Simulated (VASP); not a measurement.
# MnSi (Brownleeite) with PBEsol + U: from relaxation to properties, part 3 of 11

Aim: relax MnSi (Brownleeite) with PBEsol + U, compute its properties on that cell and hold them against experiment. The start is a cell from a database of measured crystal structures.

VASP 6.6.1; PBEsol, DFT+U (Mn d 4 eV), spin-polarised from a ferromagnetic start; plane waves and PAW (Mn_pv, Si).

Still holding for the runs below: The magnetic state follows from one typed start and may not be the lowest. A U on the itinerant d states of such a compound is hard to justify; it moves the bands at the Fermi level and favours large moments.

So far, moment of the cell, from the last line of the log (μB): step 2 (full relaxation (PBEsol + U)) 13.7.

### 3. Second relaxation

A relaxation keeps the plane waves of the cell it began with, so it is repeated from the new cell, on a basis made for it.

INCAR reads:

```
SYSTEM = MnSi
PREC = Accurate
ENCUT = 400
EDIFF = 1E-06
NELM = 100
ISMEAR = 0
SIGMA = 0.05
LREAL = .FALSE.
ALGO = Normal
GGA = PS
NBANDS = 56
ISPIN = 2
MAGMOM = 4 4 4 4 0 0 0 0
LDAU = .TRUE.
LDAUTYPE = 2
LDAUL = 2 -1
LDAUU = 4 0
LDAUJ = 0 0
LDAUPRINT = 1
LASPH = .TRUE.
LMAXMIX = 4
LORBIT = 11
LWAVE = .FALSE.
LCHARG = .FALSE.
KPAR = 4
IBRION = 2
NSW = 60
ISIF = 3
EDIFFG = -0.01
```

POSCAR reads:

```
MnSi
1.0
    4.8558210812      0.0000000000      0.0000000000
    0.0000000000      4.8558210812      0.0000000000
    0.0000000000      0.0000000000      4.8558210812
Mn Si
4 4
Direct
    0.1448369598      0.1448369598      0.1448369598
    0.3551630402      0.8551630402      0.6448369598
    0.6448369598      0.3551630402      0.8551630402
    0.8551630402      0.6448369598      0.3551630402
    0.8451170266      0.8451170266      0.8451170266
    0.6548829734      0.1548829734      0.3451170266
    0.3451170266      0.6548829734      0.1548829734
    0.1548829734      0.3451170266      0.6548829734
```

KPOINTS reads:

```
Automatic mesh
0
Gamma
6 6 6
0 0 0
```

Potentials, in the order of the species: Mn_pv and Si (PBE family, release 64).

Command:

```bash
> mpirun -np 4 vasp_std
```

Log:

```text
[banner, memory and clock lines left out]
running    4 mpi-ranks, on    1 nodes
 distrk:  each k-point on    1 cores,    4 groups
 distr:  one band on    1 cores,    1 groups

 POSCAR found type information on POSCAR MnSi
 POSCAR found :  2 types and       8 ions
 [... a notice as in an earlier step ...]

 LDA part: xc-table for (Slater+PW92), standard interpolation
 POSCAR, INCAR and KPOINTS ok, starting setup
 FFT: planning ... GRIDC
 FFT: planning ... GRID_SOFT
 FFT: planning ... GRID
 WAVECAR not read
 entering main loop
       N       E                     dE             d eps       ncg     rms          rms(c)
DAV:   1     0.686982254666E+03    0.68698E+03   -0.30793E+04  5600   0.116E+03
DAV:   2    -0.687090410652E+01   -0.69385E+03   -0.65225E+03  5392   0.374E+02
DAV:   3    -0.531522227410E+02   -0.46281E+02   -0.44541E+02  5984   0.109E+02
DAV:   4    -0.541819469800E+02   -0.10297E+01   -0.10242E+01  6200   0.156E+01
DAV:   5    -0.541979707393E+02   -0.16024E-01   -0.16022E-01  5912   0.218E+00    0.289E+01
DAV:   6    -0.552814656871E+02   -0.10835E+01   -0.52330E+01  5808   0.603E+01    0.327E+01
DAV:   7    -0.507281290216E+02    0.45533E+01   -0.15446E+01  5768   0.342E+01    0.109E+01
DAV:   8    -0.510993672705E+02   -0.37124E+00   -0.10176E+00  6440   0.424E+00    0.670E+00
DAV:   9    -0.510574231841E+02    0.41944E-01   -0.32256E-01  6664   0.390E+00    0.474E+00
DAV:  10    -0.511479079762E+02   -0.90485E-01   -0.10527E-01  5928   0.220E+00    0.261E+00
DAV:  11    -0.511814760217E+02   -0.33568E-01   -0.34270E-02  6672   0.120E+00    0.586E-01
DAV:  12    -0.511819048490E+02   -0.42883E-03   -0.65968E-03  5864   0.348E-01    0.314E-01
DAV:  13    -0.511822121439E+02   -0.30729E-03   -0.59777E-04  6568   0.124E-01    0.126E-01
DAV:  14    -0.511822302406E+02   -0.18097E-04   -0.15634E-04  6016   0.674E-02    0.474E-02
DAV:  15    -0.511822321120E+02   -0.18714E-05   -0.62067E-05  6120   0.236E-02    0.259E-02
DAV:  16    -0.511822360064E+02   -0.38943E-05   -0.10048E-05  5600   0.203E-02    0.102E-02
DAV:  17    -0.511822366790E+02   -0.67262E-06   -0.11654E-06  4032   0.494E-03
   1 F= -.51182237E+02 E0= -.51179693E+02  d E =-.511822E+02  mag=    13.6781
 curvature:   0.00 expect dE= 0.000E+00 dE for cont linesearch  0.000E+00
 trial: gam= 0.00000 g(F)=  0.545E-05 g(S)=  0.984E-03 ort = 0.000E+00 (trialstep = 0.100E+01)
 search vector abs. value=  0.990E-03
 bond charge predicted
       N       E                     dE             d eps       ncg     rms          rms(c)
DAV:   1    -0.512053962991E+02   -0.23160E-01   -0.26526E-01  5800   0.438E+00    0.144E+00
DAV:   2    -0.511881532383E+02    0.17243E-01   -0.10626E-01  5840   0.306E+00    0.152E+00
DAV:   3    -0.511833344123E+02    0.48188E-02   -0.89129E-03  5792   0.935E-01    0.248E-01
DAV:   4    -0.511828115017E+02    0.52291E-03   -0.10290E-03  6312   0.201E-01    0.133E-01
DAV:   5    -0.511826127997E+02    0.19870E-03   -0.66858E-04  5800   0.123E-01    0.348E-02
DAV:   6    -0.511826069196E+02    0.58802E-05   -0.28722E-05  5744   0.242E-02    0.222E-02
DAV:   7    -0.511826069802E+02   -0.60600E-07   -0.70141E-06  5584   0.144E-02
   2 F= -.51182607E+02 E0= -.51180058E+02  d E =-.370301E-03  mag=    13.6741
 trial-energy change:   -0.000370  1 .order   -0.000358   -0.000990    0.000273
 step:   0.7930(harm=  0.7837)  dis= 0.00011  next Energy=   -51.182635 (dE=-0.398E-03)
 reached required accuracy - stopping structural energy minimisation
```

The job ended after 2.3 min (4 MPI ranks of AMD EPYC 7R13 (Zen 3), shared host; peak memory 1.1 GiB; 8.9 min of CPU time).

Parts of OUTCAR (step 3):

```text
  LATTYP: Found a simple cubic cell.
 ALAT       =     4.8558210812

 Found     24 irreducible k-points:

   dimension x,y,z NGX =    32 NGY =   32 NGZ =   32
   dimension x,y,z NGXF=    64 NGYF=   64 NGZF=   64

   ENCUT  =  400.0 eV  29.40 Ry    5.42 a.u.   7.92  7.92  7.92*2*pi/ulx,y,z

   NELECT =      68.0000    total number of electrons

atom =   1  type =  1  l = 2

 onsite density matrix

spin component  1

  0.8832 -0.0104 -0.0028 -0.0104 -0.0001
 -0.0104  0.8832  0.0015 -0.0104 -0.0024
 -0.0028  0.0015  0.8748  0.0013 -0.0000
 -0.0104 -0.0104  0.0013  0.8832  0.0024
 -0.0001 -0.0024 -0.0000  0.0024  0.8748

spin component  2

  0.1235  0.0063 -0.0054  0.0063  0.0109
  0.0063  0.1235 -0.0068  0.0063 -0.0101
 -0.0054 -0.0068  0.1431  0.0121  0.0000
  0.0063  0.0063  0.0121  0.1235 -0.0008
  0.0109 -0.0101  0.0000 -0.0008  0.1431

 occupancies and eigenvectors

  o =  0.1104  v =  0.0000  0.0000  0.0000  0.0000  0.0000 -0.5698 -0.1281 -0.3791  0.6979  0.1674      0.0000  0.0000  0.0000  0.0000  0.0000  0.0000  0.0000  0.0000  0.0000  0.0000
  o =  0.1104  v =  0.0000  0.0000  0.0000  0.0000  0.0000  0.4769 -0.7320 -0.1674  0.2550 -0.3791      0.0000  0.0000  0.0000  0.0000  0.0000  0.0000  0.0000  0.0000  0.0000  0.0000
  o =  0.1362  v =  0.0000  0.0000  0.0000  0.0000  0.0000 -0.5774 -0.5774  0.0000 -0.5774  0.0000      0.0000  0.0000  0.0000  0.0000  0.0000  0.0000  0.0000  0.0000  0.0000  0.0000
  o =  0.1499  v =  0.0000  0.0000  0.0000  0.0000  0.0000  0.3306 -0.2277 -0.2192 -0.1028  0.8833      0.0000  0.0000  0.0000  0.0000  0.0000  0.0000  0.0000  0.0000  0.0000  0.0000
  o =  0.1499  v =  0.0000  0.0000  0.0000  0.0000  0.0000 -0.0721 -0.2502  0.8833  0.3223  0.2192      0.0000  0.0000  0.0000  0.0000  0.0000  0.0000  0.0000  0.0000  0.0000  0.0000
  o =  0.8625  v = -0.5774 -0.5774  0.0000 -0.5774 -0.0000  0.0000  0.0000  0.0000  0.0000  0.0000      0.0000  0.0000  0.0000  0.0000  0.0000  0.0000  0.0000  0.0000  0.0000  0.0000
  o =  0.8742  v = -0.1375  0.0379 -0.9469  0.0995 -0.2706  0.0000  0.0000  0.0000  0.0000  0.0000      0.0000  0.0000  0.0000  0.0000  0.0000  0.0000  0.0000  0.0000  0.0000  0.0000
  o =  0.8742  v = -0.0356  0.1368 -0.2706 -0.1013  0.9469  0.0000  0.0000  0.0000  0.0000  0.0000      0.0000  0.0000  0.0000  0.0000  0.0000  0.0000  0.0000  0.0000  0.0000  0.0000
  o =  0.8941  v = -0.6093  0.7590  0.1346 -0.1497 -0.1101  0.0000  0.0000  0.0000  0.0000  0.0000      0.0000  0.0000  0.0000  0.0000  0.0000  0.0000  0.0000  0.0000  0.0000  0.0000
  o =  0.8941  v =  0.5247  0.2653 -0.1101 -0.7900 -0.1346  0.0000  0.0000  0.0000  0.0000  0.0000      0.0000  0.0000  0.0000  0.0000  0.0000  0.0000  0.0000  0.0000  0.0000  0.0000

atom =   2  type =  1  l = 2

 onsite density matrix

spin component  1

  0.8832  0.0104 -0.0028  0.0104 -0.0001
  0.0104  0.8832 -0.0015 -0.0104  0.0024
 -0.0028 -0.0015  0.8748 -0.0013 -0.0000
  0.0104 -0.0104 -0.0013  0.8832 -0.0024
 -0.0001  0.0024 -0.0000 -0.0024  0.8748

spin component  2

  0.1235 -0.0063 -0.0054 -0.0063  0.0109
 -0.0063  0.1235  0.0068  0.0063  0.0101
 -0.0054  0.0068  0.1431 -0.0121  0.0000
 -0.0063  0.0063 -0.0121  0.1235  0.0008
  0.0109  0.0101  0.0000  0.0008  0.1431

 occupancies and eigenvectors

  o =  0.1104  v =  0.0000  0.0000  0.0000  0.0000  0.0000 -0.5839 -0.6900  0.0859  0.1061  0.4054      0.0000  0.0000  0.0000  0.0000  0.0000  0.0000  0.0000  0.0000  0.0000  0.0000
  o =  0.1104  v =  0.0000  0.0000  0.0000  0.0000  0.0000 -0.4596  0.2759 -0.4054 -0.7355  0.0859      0.0000  0.0000  0.0000  0.0000  0.0000  0.0000  0.0000  0.0000  0.0000  0.0000
  o =  0.1362  v =  0.0000  0.0000  0.0000  0.0000  0.0000 -0.5774  0.5774  0.0000  0.5774  0.0000      0.0000  0.0000  0.0000  0.0000  0.0000  0.0000  0.0000  0.0000  0.0000  0.0000
  o =  0.1499  v =  0.0000  0.0000  0.0000  0.0000  0.0000  0.2987  0.2870  0.0280  0.0118  0.9097      0.0000  0.0000  0.0000  0.0000  0.0000  0.0000  0.0000  0.0000  0.0000  0.0000
  o =  0.1499  v =  0.0000  0.0000  0.0000  0.0000  0.0000 -0.1589  0.1793  0.9097 -0.3382 -0.0280      0.0000  0.0000  0.0000  0.0000  0.0000  0.0000  0.0000  0.0000  0.0000  0.0000
  o =  0.8625  v = -0.5774  0.5774  0.0000  0.5774 -0.0000  0.0000  0.0000  0.0000  0.0000  0.0000      0.0000  0.0000  0.0000  0.0000  0.0000  0.0000  0.0000  0.0000  0.0000  0.0000
  o =  0.8742  v =  0.1418  0.0649  0.9821  0.0769  0.0729  0.0000  0.0000  0.0000  0.0000  0.0000      0.0000  0.0000  0.0000  0.0000  0.0000  0.0000  0.0000  0.0000  0.0000  0.0000
  o =  0.8742  v = -0.0069 -0.1263 -0.0729  0.1194  0.9821  0.0000  0.0000  0.0000  0.0000  0.0000      0.0000  0.0000  0.0000  0.0000  0.0000  0.0000  0.0000  0.0000  0.0000  0.0000
  o =  0.8941  v = -0.5828  0.1883  0.1230 -0.7711  0.1229  0.0000  0.0000  0.0000  0.0000  0.0000      0.0000  0.0000  0.0000  0.0000  0.0000  0.0000  0.0000  0.0000  0.0000  0.0000
  o =  0.8941  v = -0.5539 -0.7817  0.1229  0.2278 -0.1230  0.0000  0.0000  0.0000  0.0000  0.0000      0.0000  0.0000  0.0000  0.0000  0.0000  0.0000  0.0000  0.0000  0.0000  0.0000

atom =   3  type =  1  l = 2

 onsite density matrix

spin component  1

  0.8832  0.0104  0.0028 -0.0104  0.0001
  0.0104  0.8832  0.0015  0.0104 -0.0024
  0.0028  0.0015  0.8748 -0.0013 -0.0000
 -0.0104  0.0104 -0.0013  0.8832 -0.0024
  0.0001 -0.0024 -0.0000 -0.0024  0.8748

[...]
o =  0.1362  v =  0.0000  0.0000  0.0000  0.0000  0.0000  0.5774  0.5774 -0.0000 -0.5774  0.0000      0.0000  0.0000  0.0000  0.0000  0.0000  0.0000  0.0000  0.0000  0.0000  0.0000
  o =  0.1499  v =  0.0000  0.0000  0.0000  0.0000  0.0000  0.1709 -0.3384 -0.5012 -0.1674 -0.7596      0.0000  0.0000  0.0000  0.0000  0.0000  0.0000  0.0000  0.0000  0.0000  0.0000
  o =  0.1499  v =  0.0000  0.0000  0.0000  0.0000  0.0000 -0.2920 -0.0020 -0.7596 -0.2940  0.5012      0.0000  0.0000  0.0000  0.0000  0.0000  0.0000  0.0000  0.0000  0.0000  0.0000
  o =  0.8625  v =  0.5774  0.5774  0.0000 -0.5774 -0.0000  0.0000  0.0000  0.0000  0.0000  0.0000      0.0000  0.0000  0.0000  0.0000  0.0000  0.0000  0.0000  0.0000  0.0000  0.0000
  o =  0.8742  v = -0.0067 -0.1195  0.0219 -0.1262  0.9845  0.0000  0.0000  0.0000  0.0000  0.0000      0.0000  0.0000  0.0000  0.0000  0.0000  0.0000  0.0000  0.0000  0.0000  0.0000
  o =  0.8742  v = -0.1418  0.0767  0.9845 -0.0651 -0.0219  0.0000  0.0000  0.0000  0.0000  0.0000      0.0000  0.0000  0.0000  0.0000  0.0000  0.0000  0.0000  0.0000  0.0000  0.0000
  o =  0.8941  v =  0.2003 -0.7745  0.0476 -0.5742 -0.1673  0.0000  0.0000  0.0000  0.0000  0.0000      0.0000  0.0000  0.0000  0.0000  0.0000  0.0000  0.0000  0.0000  0.0000  0.0000
  o =  0.8941  v = -0.7787  0.2158 -0.1673 -0.5628 -0.0476  0.0000  0.0000  0.0000  0.0000  0.0000      0.0000  0.0000  0.0000  0.0000  0.0000  0.0000  0.0000  0.0000  0.0000  0.0000

 E-fermi :   9.1720

 spin component 1
 k-point     1 :       0.0000    0.0000    0.0000
  band No.  band energies     occupation
    ...
     35       6.0924      1.00000
     36       6.0924      1.00000
     37       6.6970      1.00000
     38       6.6970      1.00000
     39       6.6970      1.00000
     40       9.5781      0.00000
     41       9.5781      0.00000
     42       9.5781      0.00000
     43      10.3829      0.00000
     44      10.3829      0.00000
    ...

 k-point     2 :       0.1667    0.0000    0.0000
  band No.  band energies     occupation
    ...
     37       6.6451      1.00000
     38       6.6808      1.00000
     39       7.7053      1.00000
     40       8.7102      1.00000
     41       9.0358      0.99994
     42       9.5316      0.00000
     43       9.6529      0.00000
     44      10.7452      0.00000
     45      11.2274      0.00000
     46      11.3178      0.00000
    ...

 k-point     3 :       0.3333    0.0000    0.0000
  band No.  band energies     occupation
    ...
     38       6.6659      1.00000
     39       8.1118      1.00000
     40       8.4574      1.00000
     41       8.5353      1.00000
     42       8.5877      1.00000
     43       9.9490      0.00000
     44      11.2135      0.00000
     45      11.6764      0.00000
     46      11.6791      0.00000
     47      12.4093      0.00000
    ...

 k-point     4 :       0.5000    0.0000    0.0000
  band No.  band energies     occupation
    ...
     38       6.5456      1.00000
     39       8.0740      1.00000
     40       8.0740      1.00000
     41       8.2886      1.00000
     42       8.2886      1.00000
     43      11.3631      0.00000
     44      11.3631      0.00000
     45      11.8192      0.00000
     46      11.8192      0.00000
     47      12.3095      0.00000
    ...

  Total        0.0646153      0.0646153      0.0646153     -0.0000000      0.0000000      0.0000000
  in kB        0.9080128      0.9080128      0.9080128     -0.0000000      0.0000000      0.0000000
  external PRESSURE =       0.9080128 kB  Pullay stress =       0.0000000 kB

  energy-cutoff  :      400.00
  volume of cell :      114.01
      direct lattice vectors                 reciprocal lattice vectors
     4.848990374 -0.000000000 -0.000000000     0.206228498  0.000000000 -0.000000000
    -0.000000000  4.848990374 -0.000000000     0.000000000  0.206228498  0.000000000
     0.000000000 -0.000000000  4.848990374     0.000000000  0.000000000  0.206228498

 POSITION                                       TOTAL-FORCE (eV/Angst)
 -----------------------------------------------------------------------------------
      0.70228      0.70228      0.70228         0.001801      0.001801      0.001801
      1.72221      4.14671      3.12678        -0.001801     -0.001801      0.001801
      3.12678      1.72221      4.14671         0.001801     -0.001801     -0.001801
      4.14671      3.12678      1.72221        -0.001801      0.001801     -0.001801
      4.09782      4.09782      4.09782        -0.000032     -0.000032     -0.000032
      3.17567      0.75117      1.67332         0.000032      0.000032     -0.000032
      1.67332      3.17567      0.75117        -0.000032      0.000032      0.000032
      0.75117      1.67332      3.17567         0.000032     -0.000032      0.000032
 -----------------------------------------------------------------------------------
    total drift:                               -0.000001     -0.000001      0.000000

  FREE ENERGIE OF THE ION-ELECTRON SYSTEM (eV)
  ---------------------------------------------------
  free  energy   TOTEN  =       -51.1826069802 eV

  energy  without entropy=      -51.1775085732  energy(sigma->0) =      -51.18005778

 total charge
# of ion       s       p       d       tot
------------------------------------------
    1        0.298   6.291   5.031  11.621
    2        0.298   6.291   5.031  11.621
    3        0.298   6.291   5.031  11.621
    4        0.298   6.291   5.031  11.621
    5        0.792   0.820   0.000   1.612
    6        0.792   0.820   0.000   1.612
    7        0.792   0.820   0.000   1.612
    8        0.792   0.820   0.000   1.612
--------------------------------------------------
tot          4.362  28.443  20.124  52.930

 magnetization (x)
# of ion       s       p       d       tot
------------------------------------------
    1        0.007   0.003   3.735   3.745
    2        0.007   0.003   3.735   3.745
    3        0.007   0.003   3.735   3.745
    4        0.007   0.003   3.735   3.745
    5       -0.021  -0.147   0.000  -0.168
    6       -0.021  -0.147   0.000  -0.168
    7       -0.021  -0.147   0.000  -0.168
    8       -0.021  -0.147   0.000  -0.168
--------------------------------------------------
tot         -0.055  -0.578  14.939  14.306

[... 5 parts as in an earlier step ...]

[... 10 further parts left out ...]
```

CONTCAR:

```
MnSi
   1.00000000000000
     4.8489903736684701   -0.0000000000000000   -0.0000000000000000
    -0.0000000000000000    4.8489903736684701   -0.0000000000000000
     0.0000000000000000   -0.0000000000000000    4.8489903736684701
  Mn              Si
     4     4
Direct
     0.1448307265795823    0.1448307265795823    0.1448307265795823
     0.3551692734204177    0.8551692734204177    0.6448307265795823
     0.6448307265795823    0.3551692734204177    0.8551692734204177
     0.8551692734204177    0.6448307265795823    0.3551692734204177
     0.8450871908311064    0.8450871908311064    0.8450871908311064
     0.6549128091688936    0.1549128091688936    0.3450871908311064
     0.3450871908311064    0.6549128091688936    0.1549128091688936
     0.1549128091688936    0.3450871908311064    0.6549128091688936
```

Relaxation path:

| step | energy less that of the first step (eV) | largest force (eV/Å) | pressure (GPa) | volume (Å³) |
| --- | --- | --- | --- | --- |
| 1 | 0.0000 | 0.0052 | -0.33 | 114.50 |
| 2 | -0.0004 | 0.0031 | 0.09 | 114.01 |

| conventional cell, symmetrised | before | after | change |
| --- | --- | --- | --- |
| a (Å) | 4.856 | 4.849 | -0.1 % |
| b (Å) | 4.856 | 4.849 | -0.1 % |
| c (Å) | 4.856 | 4.849 | -0.1 % |
| volume (Å³/atom) | 14.31 | 14.25 | -0.4 % |

Final coordinates:

```
Mn Si
1.0
     4.84899    0.00000    0.00000
     0.00000    4.84899    0.00000
     0.00000    0.00000    4.84899
Mn Si
4 4
Direct
  0.14483 0.14483 0.14483
  0.35517 0.85517 0.64483
  0.64483 0.35517 0.85517
  0.85517 0.64483 0.35517
  0.84509 0.84509 0.84509
  0.65491 0.15491 0.34509
  0.34509 0.65491 0.15491
  0.15491 0.34509 0.65491
```

This step gave:

```
free energy (TOTEN)                               : -51.1826 eV
energy at zero smearing                           : -51.1801 eV
Fermi energy                                      : 9.172 eV
pressure                                          : 0.09080 GPa
moment of the cell, from the last line of the log : 13.67 μB
SCF cycles over all ionic steps                   : 24
```

It ends with a largest force of 0.003 eV/Å and a pressure of 0.09 GPa.

[end of part 3 of 11]

[Lines on the potential files, build, host, timing and source positions are cut from VASP's logs without a mark.]

[Logs are printed without paths, hosts, clocks, repeated set-up lines and the standing remarks that a program may print on its own settings, such as how far it seeks lower states.]

[Hosts, paths, dates, database ids (printed as entryN), source tags and the programs' standing remarks are cut or masked in the printed files.]

[A measured line is paired with the nearest computed mode of its activity, which favours agreement.]

[In band tables of VASP the shares of atoms and orbitals are scaled to a sum of 1 inside the atoms' spheres.]
